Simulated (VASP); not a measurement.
Level of theory: PBE GGA, VASP's PBE PAW potentials (set 64) (plane waves; VASP 6.6.1).

Input for VASP

**KPOINTS**
```
Automatic mesh
0
Gamma
11 11 11
0 0 0
```

**INCAR**
```
SYSTEM  =  Na
PREC  =  Accurate; ENCUT  =  520; LREAL  =  .FALSE.
LASPH  =  .TRUE.
EDIFF  =  1E-6; NELM  =  100; ALGO  =  Normal
ISMEAR  =  1; SIGMA  =  0.1
GGA  =  PE
IBRION  =  2; NSW  =  60; ISIF  =  3
EDIFFG  =  -0.01
LWAVE  =  .FALSE.; LCHARG  =  .FALSE.
```

### POSCAR
```
Na
1
   -2.0969974776     2.0969974776     2.0969974776
    2.0969974776    -2.0969974776     2.0969974776
    2.0969974776     2.0969974776    -2.0969974776
Na
1
Direct
  0.0000000000   0.0000000000   0.0000000000
```

POTCAR, in this order: Na_pv (PBE.64 set). Program: vasp_std.

What VASP printed:

### OUTCAR
```
 ion  position               nearest neighbor table
   1  0.000  0.000  0.000-
  LATTYP: Found a body centered cubic cell.
 ALAT       =     4.1939949552
 Subroutine PRICEL returns:
 Original cell was already a primitive cell.
 Subroutine GETGRP returns: Found 48 space group operations
The static configuration has the point symmetry O_h .
The dynamic configuration has the point symmetry O_h .
 Subroutine INISYM returns: Found 48 space group operations
 Subroutine IBZKPT returns following result:
 Found     56 irreducible k-points:

 Following reciprocal coordinates:
            Coordinates               Weight
  0.000000  0.000000  0.000000      1.000000
  0.090909  0.000000  0.000000     12.000000
  0.181818  0.000000  0.000000     12.000000
  0.272727  0.000000  0.000000     12.000000
  0.363636  0.000000  0.000000     12.000000
  0.454545  0.000000  0.000000     12.000000
  0.090909  0.090909  0.000000     24.000000
  0.181818  0.090909  0.000000     48.000000
  0.272727  0.090909 -0.000000     48.000000
  0.363636  0.090909  0.000000     48.000000
...
```

File OSZICAR:
```
       N       E                     dE             d eps       ncg     rms          rms(c)
DAV:   1     0.204622505092E+02    0.20462E+02   -0.38923E+03   784   0.830E+02
DAV:   2    -0.897361759276E+00   -0.21360E+02   -0.21321E+02   805   0.140E+02
DAV:   3    -0.131105120611E+01   -0.41369E+00   -0.41369E+00  1043   0.279E+01
DAV:   4    -0.131454631286E+01   -0.34951E-02   -0.34951E-02   966   0.230E+00
DAV:   5    -0.131459386234E+01   -0.47549E-04   -0.47549E-04  1001   0.227E-01    0.205E-01
DAV:   6    -0.131419222616E+01    0.40164E-03   -0.55029E-04   952   0.374E-01    0.138E-01
DAV:   7    -0.131391472585E+01    0.27750E-03   -0.11144E-03   896   0.449E-01    0.160E-02
DAV:   8    -0.131390766658E+01    0.70593E-05   -0.47644E-05   910   0.156E-01    0.219E-03
DAV:   9    -0.131390786956E+01   -0.20298E-06   -0.19433E-07   490   0.664E-03
   1 F= -.13139079E+01 E0= -.13137897E+01  d E =-.131391E+01
```

**OUTCAR**
```
------------------------ aborting loop because EDIFF is reached ----------------------------------------
  FORCE on cell =-STRESS in cart. coord.  units (eV):
  Direction    XX          YY          ZZ          XY          YZ          ZX
  --------------------------------------------------------------------------------------
  Total       -0.0049444     -0.0049444     -0.0049444     -0.0000000     -0.0000000      0.0000000
  in kB       -0.2147679     -0.2147679     -0.2147679     -0.0000000     -0.0000000      0.0000000
  external PRESSURE =      -0.2147679 kB  Pullay stress =       0.0000000 kB
  volume of cell :       36.89
      direct lattice vectors                 reciprocal lattice vectors
    -2.096997478  2.096997478  2.096997478     0.000000000  0.238436148  0.238436148
     2.096997478 -2.096997478  2.096997478     0.238436148  0.000000000  0.238436148
     2.096997478  2.096997478 -2.096997478     0.238436148  0.238436148  0.000000000
 POSITION                                       TOTAL-FORCE (eV/Angst)
 -----------------------------------------------------------------------------------
      0.00000      0.00000      0.00000         0.000000     -0.000000      0.000000
 -----------------------------------------------------------------------------------
    total drift:                               -0.000000     -0.000000     -0.000000
  FREE ENERGIE OF THE ION-ELECTRON SYSTEM (eV)
  ---------------------------------------------------
  free  energy   TOTEN  =        -1.3139078696 eV

  energy  without entropy=       -1.3135534934  energy(sigma->0) =       -1.31378974

 reached required accuracy - stopping structural energy minimisation
```
(Selected blocks of OUTCAR.)

File OUTCAR:
```
 val. band max:        0.3128835518   @ k =  -0.3636   0.4545   0.0909

 cond. band min:       0.4491764281   @ k =   0.1818   0.1818   0.1818


 Fermi energy:         0.3515581650

 k-point     1 :       0.0000    0.0000    0.0000
  band No.  band energies     occupation
      1     -24.5541      2.00000
      2     -24.5541      2.00000
      3     -24.5541      2.00000
      4      -2.9453      2.00000
      5      12.1084      0.00000
      6      12.1084      0.00000
      7      12.1084      0.00000

 k-point     2 :       0.0909    0.0000    0.0000
  band No.  band energies     occupation
      1     -24.5571      2.00000
      2     -24.5551      2.00000
      3     -24.5541      2.00000
      4      -2.7991      2.00000
      5      10.4057      0.00000
      6      11.2925      0.00000
      7      11.5962      0.00000

 k-point     3 :       0.1818    0.0000    0.0000
  band No.  band energies     occupation
      1     -24.5648      2.00000
      2     -24.5577      2.00000
      3     -24.5541      2.00000
      4      -2.3632      2.00000
      5       8.0397      0.00000
      6      10.2509      0.00000
      7      10.8267      0.00000

 k-point     4 :       0.2727    0.0000    0.0000
  band No.  band energies     occupation
      1     -24.5749      2.00000
      2     -24.5612      2.00000
      3     -24.5541      2.00000
      4      -1.6447      2.00000
      5       5.8483      0.00000
      6       9.4337      0.00000
      7      10.2000      0.00000

 k-point     5 :       0.3636    0.0000    0.0000
  band No.  band energies     occupation
      1     -24.5842      2.00000
      2     -24.5643      2.00000
      3     -24.5541      2.00000
      4      -0.6556      2.00000
      5       3.8767      0.00000
      6       8.8822      0.00000
      7       9.7747      0.00000

 k-point     6 :       0.4545    0.0000    0.0000
  band No.  band energies     occupation
      1     -24.5896      2.00000
...
```

The crystal is Na in the bcc structure, a metal: the band maximum and minimum printed above are only the k-mesh's nearest levels below and above the Fermi energy, not the edges of a gap. It was relaxed first. The start is the result of an earlier pass.
